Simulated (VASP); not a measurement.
VASP runs on ZrS2 (atoms displaced from the space group 164 structure) share one base input (PBE GGA, plane waves, VASP's PBE PAW potentials (set 64)) and change the settings named in each case.

File POSCAR:
```
ZrS2
1
    1.8359650000    -3.2206030000     0.0000000000
    1.8359650000     3.2206030000     0.0000000000
    0.0000000000     0.0000000000     5.9575760000
Zr S
1 2
Direct
  0.0000000000   0.0000000000   0.0000000000
  0.3333330000   0.6666670000   0.2500000000
  0.6799760000   0.3466420000   0.7500000000
```

**INCAR**
```
SYSTEM  =  ZrS2
PREC  =  Accurate; ENCUT  =  400; LREAL  =  .False.
LASPH  =  .True.
EDIFF  =  1E-6; NELM  =  100; ALGO  =  Normal
LMAXMIX  =  4
ISMEAR  =  0; SIGMA  =  0.05
GGA  =  PE
ISIF  =  2
LWAVE  =  .False.; LCHARG  =  .False.
```

**KPOINTS**
```
Automatic mesh
0
Gamma
6 6 4
0 0 0
```

POTCAR, in this order: Zr_sv S (PBE.64 set). Program: vasp_std.

```tsv
change	E(σ→0) (eV/atom)	pressure (GPa)	largest force (eV/Å)	gap on the mesh (eV)
base run	-7.1251	-2.18	0.571	0.81
GGA = 91	-7.1419	-2.17	0.563	0.81
AGGAC = 0.0, GGA = BO, LUSE_VDW = .TRUE., PARAM1 = 0.1833333333, PARAM2 = 0.22	-5.2659	-2.60	0.441	0.81
GGA removed, LMIXTAU = .TRUE., METAGGA = SCAN	-18.4136	-3.20	0.720	1.12
GGA = RP	-6.7851	-0.08	0.518	0.87
GGA = PS	-7.4913	-5.14	0.717	0.74
GGA = RE	-6.8264	-0.63	0.535	0.86
```
 Energies of different potentials or functionals have different zeros.

Left out are runs that ran out of time, are held back, or changed the cell or the kind of run, fixed moments of cells without a moment, rows past the twelfth, gaps on odd meshes, pressures of charged cells and columns that move by less than the noise.

The compound is ZrS2 in the 1T layered structure. The cell was not relaxed at this level, it is distorted from the ideal structure.
